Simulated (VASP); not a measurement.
Computed with PBEsol GGA, VASP's PBE PAW potentials (set 64) (plane waves; VASP 6.6.1). For the first row: Run with 400 eV cut-off, 14×14×14 Γ-centred mesh, tetrahedra with Blöchl corrections, potentials V_sv Si.

```tsv
system	energy (eV/atom)
VSi (relaxed from the CsCl structure, space group Pm-3m)	-7.8842
V (bcc)	-9.6347
Si (diamond)	-5.7459
```

The references are the elements' solids at the same level; no temperature or zero-point terms are added. The CsCl-type VSi is a hypothetical crystal held in its cubic symmetry; it is elastically unstable at this level (C11 < C12).

Q: What is the formation energy per atom of VSi in this hypothetical CsCl-type structure?

A: The references average (1×(-9.6347) + 1×(-5.7459))/2 = -7.6903 eV, so the formation energy is -7.8842 − (-7.6903) = -0.194 eV/atom.
